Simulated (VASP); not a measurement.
The cell holds one AgI (zinc blende) (110) slab, with vacuum along c, ions free to move until forces fall under 0.03 eV/Å, no reconstruction beyond this cell, dipole correction on. Ionisation potential and electron affinity count from the cell's own band edges, surface states included.

Input:

```
CELL_PARAMETERS angstrom
      6.62576     0.00000     0.00000
      0.00000     4.68512     0.00000
      0.00000     0.00000    34.03069
ATOMIC_POSITIONS crystal
  Ag 0.93637 0.00000 0.72256
  Ag 0.52902 0.50000 0.67753
  Ag 0.00631 0.00000 0.60492
  Ag 0.50372 0.50000 0.53482
  Ag 0.00372 0.00000 0.46518
  Ag 0.50631 0.50000 0.39508
  Ag 0.02902 0.00000 0.32247
  Ag 0.43637 0.50000 0.27744
  I  0.26756 0.00000 0.67239
  I  0.75338 0.50000 0.74789
  I  0.25090 0.00000 0.53471
  I  0.75275 0.50000 0.60456
  I  0.25275 0.00000 0.39544
  I  0.75090 0.50000 0.46529
  I  0.25338 0.00000 0.25211
  I  0.76756 0.50000 0.32761
```

Method: PBE GGA, VASP's PBE PAW potentials (set 64) (plane waves; VASP). Run with 400 eV cut-off, 3×4×1 Γ-centred mesh, Gaussian smearing of 0.050 eV, potentials Ag I.

Slab and bulk use different k-meshes, so the surface energy is good to a few per cent at best. Unless said otherwise, spin-orbit coupling is left out, though it shifts the bands of the heavy elements here.

### Question
Predict its surface energy, ionisation potential, electron affinity, band gap (on the k-mesh).

### Answer

```yaml
surface_energy: 0.08 J/m²
ionisation_potential: 5.56 eV
electron_affinity: 4.00 eV
band gap (on the k-mesh): 1.57 eV
```

The cell is a thin slab with vacuum, built from AgI (zinc blende, whereas wurtzite is the usual form): (110) face.
